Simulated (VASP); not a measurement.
Given:

```yaml
crystal:
  lattice:
    - [-1.49397, 1.49397, 1.49397]
    - [1.49397, -1.49397, 1.49397]
    - [1.49397, 1.49397, -1.49397]
  atoms:
    - { symbol: V, position: [0.00000, 0.00000, 0.00000] }
```

Level of theory: PBE GGA, VASP's PBE PAW potentials (set 64) (plane waves; VASP 6.6.1). Run with 480 eV cut-off, 16×16×16 Γ-centred mesh, first-order Methfessel-Paxton smearing of 0.10 eV, potentials V_sv.

Each row applies one change to this cell, which was relaxed at other settings and keeps the small stress of the first row; at a fixed cut-off the stress holds a Pulay part, so it need not integrate to ΔE exactly. Stress is in GPa, positive when the cell is compressed.

```csv
change,ΔE (meV/atom),σxx,σyy,σzz,"largest shear component, with its sign (GPa)",largest force (eV/Å)
none,0.0,1.63,1.63,1.63,0.00,0.000
biaxial strain of -4.0 % in the xy plane,73.7,21.76,21.76,15.62,0.00,0.000
isotropic strain of +1.5 %,7.4,-6.03,-6.03,-6.03,0.00,0.000
isotropic strain of -0.5 %,4.3,4.50,4.50,4.50,0.00,0.000
biaxial strain of +0.5 % in the xy plane,-0.9,-0.32,-0.32,0.07,0.00,0.000
biaxial strain of -0.5 % in the yz plane,2.5,3.25,3.66,3.66,0.00,0.000
```

Failed runs are left out, and for metals the shear rows, which the mesh's noise covers.

The compound is V in the bcc structure. The run is not spin-polarised, so no magnetic state was tried.
